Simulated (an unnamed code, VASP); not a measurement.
# Ga16P15C in two plane-wave programs, part 2 of 2

Aim: how closely do two programs agree when they are given the same cell, functional and k mesh? The cell is taken from a series of runs on this material, whose earlier steps may have relaxed, scaled, displaced or heated it; both programs get it as it stands.

VASP 6.6.1 and the unnamed code.

So far. Step 3 (VASP: single point, LDA, pair 1): The run ends at a pressure of -2.73 GPa, with forces up to 0.017 eV/Å.

### Step 6. VASP: single point, LDA, pair 2

Level of this step: LDA, spin-polarised from a ferromagnetic start; plane waves and PAW (Ga_d, C, P) (VASP).

The same cell, functional (in two slightly different forms), mesh and smearing now go to VASP, with its own data sets.

The input, INCAR:

```
SYSTEM = Ga16P15C
PREC = Accurate
ENCUT = 520
EDIFF = 1E-06
NELM = 200
ISMEAR = -1
SIGMA = 0.01
LREAL = Auto
ALGO = Normal
GGA = PW92
NELECT = 288
NBANDS = 168
ISPIN = 2
MAGMOM = 0.01 0.01 0.02 0.02 0.01 0.02 0.02 0.02 0.02 0.02 0.02 0.02 0.02 0.02 0.02 0.01 0.03 0.05 0.05 0.05 0.05 0.05 0.05 0.05 0.05 0.05 0.05 0.05 0.05 0.05 0.05 0.05
LORBIT = 11
LWAVE = .FALSE.
LCHARG = .FALSE.
ISIF = 2
NUPDOWN = 2
LASPH = .TRUE.
GGA_COMPAT = .FALSE.
KPAR = 2
```

The input, POSCAR:

```
Ga16P15C
1.0
   -5.4505000000      5.4505000000     -5.4505000000
    5.4505000000      5.4505000000      5.4505000000
    5.4505000000     -5.4505000000     -5.4505000000
Ga C P
16 1 15
Direct
    0.0000000000      0.0344801406      0.0000000000
    0.2155198594      0.4655198594      0.2155198594
    0.4984339876      0.9954872980      0.4984339876
    0.7529466896      0.5045127020      0.7529466896
    0.7844801406      0.2500000000      0.0000000000
    1.0000000000      0.7515660124      0.2470533104
    0.2470533104      0.2500000000      0.5015660124
    0.4984339876      0.7484339876      0.7454872980
    0.5015660124      0.4970533104      1.0000000000
    0.7529466896      0.0029466896      0.2545127020
    1.0000000000      0.4970533104      0.5015660124
    0.2545127020      0.0029466896      0.7529466896
    0.2470533104      0.7515660124      1.0000000000
    0.5015660124      0.2500000000      0.2470533104
    0.7454872980      0.7484339876      0.4984339876
    0.0000000000      0.2500000000      0.7844801406
    0.0000000000      0.2500000000      0.0000000000
    0.2464903815      0.7417395431      0.2464903815
    0.5000000000      0.2500000000      0.5000000000
    0.7547508384      0.7582604569      0.7547508384
    0.7535096185      0.4952491616      1.0000000000
    1.0000000000      0.0035096185      0.2452491616
    0.2464903815      0.4964903815      0.4917395431
    0.5082604569      0.0047508384      0.7547508384
    0.5000000000      0.7500000000      0.0000000000
    0.7535096185      0.2500000000      0.2452491616
    0.0000000000      0.7500000000      0.5000000000
    0.2452491616      0.2500000000      0.7535096185
    0.2452491616      0.0035096185      1.0000000000
    0.4917395431      0.4964903815      0.2464903815
    0.7547508384      0.0047508384      0.5082604569
    1.0000000000      0.4952491616      0.7535096185
```

The input, KPOINTS:

```
Automatic mesh
0
Gamma
2 2 2
0 0 0
```

Potentials, in the order of the species: Ga_d, C and P (LDA family, release 64).

Run with:

```bash
> mpirun -np 4 vasp_std
```

Numbers of over 12 decimals in the logs are rounded to 6 here.

Output:

```text
[banner, memory and clock lines left out]
running    4 mpi-ranks, on    1 nodes
[...]
[... a notice as in an earlier step ...]

 LDA part: xc-table for (Slater(with rela. corr.)+PW92), standard interpolation
 POSCAR, INCAR and KPOINTS ok, starting setup
[...]
entering main loop
       N       E                     dE             d eps       ncg     rms          rms(c)
DAV:   1     0.367277154118E+04    0.36728E+04   -0.11571E+05  2096   0.255E+03
DAV:   2     0.761659931328E+03   -0.29111E+04   -0.28153E+04  2016   0.742E+02
DAV:   3    -0.678391925791E+02   -0.82950E+03   -0.77725E+03  2464   0.250E+02
DAV:   4    -0.160248440341E+03   -0.92409E+02   -0.90139E+02  2352   0.786E+01
DAV:   5    -0.168827031791E+03   -0.85786E+01   -0.85269E+01  3096   0.243E+01BRMIX: very serious problems
 the old and the new charge density differ
 old charge density:   287.00000 new  288.00000
BRMIX: very serious problems
 the old and the new charge density differ
 old charge density:   287.00000 new  288.00000
    0.181E+01
DAV:   6    -0.162239059321E+03    0.65880E+01   -0.15436E+01  3104   0.190E+01    0.109E+01
DAV:   7    -0.162345286808E+03   -0.10623E+00   -0.98690E+00  2328   0.792E+00    0.534E+00
DAV:   8    -0.162201872899E+03    0.14341E+00   -0.20213E+00  2920   0.693E+00    0.241E+00
DAV:   9    -0.162129222865E+03    0.72650E-01   -0.50947E-01  2336   0.243E+00    0.823E-01
[...]
DAV:  14    -0.162140916758E+03   -0.45201E-04   -0.32955E-04  2344   0.710E-02    0.252E-02
DAV:  15    -0.162140919669E+03   -0.29110E-05   -0.46975E-05  2832   0.207E-02    0.133E-02
DAV:  16    -0.162140919817E+03   -0.14873E-06   -0.36100E-06  1824   0.810E-03
   1 F= -.16214092E+03 E0= -.16213654E+03  d E =-.875411E-02  mag=     2.0001
```

From OUTCAR (step 6):

```text
  Total       -9.2546703     -9.2546703     -9.2546703      0.0000000     -0.0000000      0.0000000
  in kB      -22.8929895    -22.8929895    -22.8929895      0.0000000     -0.0000000      0.0000000
  external PRESSURE =     -22.8929895 kB  Pullay stress =       0.0000000 kB

 POSITION                                       TOTAL-FORCE (eV/Angst)
 -----------------------------------------------------------------------------------
      0.18793      0.18793      0.18793         0.069213      0.069213      0.069213
      2.53732      2.53732      0.18793        -0.069213     -0.069213      0.069213
      5.42590      5.42590     -0.00753        -0.002978     -0.002978      0.069023
      2.74985      2.74985     -5.45803         0.002978      0.002978      0.069023
     -2.91318      5.63843     -2.91318        -0.069213      0.069213     -0.069213
      5.44297      2.74985      2.74985         0.069023      0.002978      0.002978
      2.74985     -0.02460     -2.71772         0.002978     -0.002978     -0.069023
      5.42590      2.73278     -2.70065        -0.002978     -0.069023      0.002978
     -0.02460      5.44297     -0.02460        -0.002978      0.069023     -0.002978
     -2.70065      2.73278     -5.47510         0.002978     -0.069023     -0.002978
      5.44297     -0.02460     -0.02460         0.069023     -0.002978     -0.002978
      2.73278     -2.70065     -5.47510        -0.069023      0.002978     -0.002978
      2.74985      5.44297      2.74985         0.002978      0.069023      0.002978
     -0.02460      2.74985     -2.71772        -0.002978      0.002978     -0.069023
[...]
-----------------------------------------------------------------------------------
    total drift:                               -0.000047     -0.000069      0.000047

  FREE ENERGIE OF THE ION-ELECTRON SYSTEM (eV)
  ---------------------------------------------------
  free  energy   TOTEN  =      -162.1409198173 eV

  energy  without entropy=     -162.1321657065  energy(sigma->0) =     -162.13654276

 magnetization (x)
# of ion       s       p       d       tot
------------------------------------------
    1        0.012   0.009   0.005   0.026
    2        0.012   0.009   0.005   0.026
    3        0.012   0.010   0.006   0.027
    4        0.012   0.010   0.006   0.027
    5        0.012   0.009   0.005   0.026
    6        0.012   0.010   0.006   0.027
    7        0.012   0.010   0.006   0.027
    8        0.012   0.010   0.006   0.027
    9        0.012   0.010   0.006   0.027
   10        0.012   0.010   0.006   0.027
   11        0.012   0.010   0.006   0.027
   12        0.012   0.010   0.006   0.027
   13        0.012   0.010   0.006   0.027
[...]
--------------------------------------------------
tot          0.336   0.645   0.094   1.075

[... 2 parts as in an earlier step ...]

[... 1 further part left out ...]
[key lines of the parts left out:]
E-fermi :   4.1201
```

The run ends at a pressure of -2.29 GPa, with forces up to 0.12 eV/Å.

### Step 7. Side by side

What differs besides the data sets and the points named for the pairs above, as far as they apply: VASP starts from the moments at which the unnamed code ended; site moments are counted in spheres of each program's own size. Total energies have different zeros and are not compared.

The two programs side by side:

| quantity | unnamed code | VASP | difference |
| --- | --- | --- | --- |
| total moment, fixed by the input (μB) | 2.00 | 2.00 | 0.00 |
| moment on P25 (μB) | 0.05 | 0.04 | +0.01 |
| moment on P27 (μB) | 0.05 | 0.04 | +0.01 |
| moment on P19 (μB) | 0.05 | 0.04 | +0.01 |

The cell carries a charge of -1 e against a uniform background, so its pressure also hangs on how the neutralising background is counted, and in a defect's cell a gap may be the spacing between its levels.

### Step 8. What came out

- difference in gap on the k mesh (single point, LDA, pair 1): -0.012 eV
- difference in moment on P25 (single point, LDA, pair 2): 0.008 μB

**Reading.** The difference in gap on the k mesh is -0.012 eV (single point, LDA, pair 1), within the 0.08 eV picked in this series as the mark of a large difference. Pairs 1 and 2 hold one cell, so they aren't independent. How closely two codes agree says nothing of how well the functional describes the real material.

[Lines on the potential files, build, host, timing and source positions are cut from VASP's logs without a mark.]

[Logs are printed without paths, hosts, clocks, repeated set-up lines and the standing remarks that a program may print on its own settings, such as how far it seeks lower states.]

[Hosts, paths, dates, database ids (printed as entryN), source tags and the programs' standing remarks are cut or masked in the printed files.]

[VASP runs that did not converge can be left out without a line of their own.]
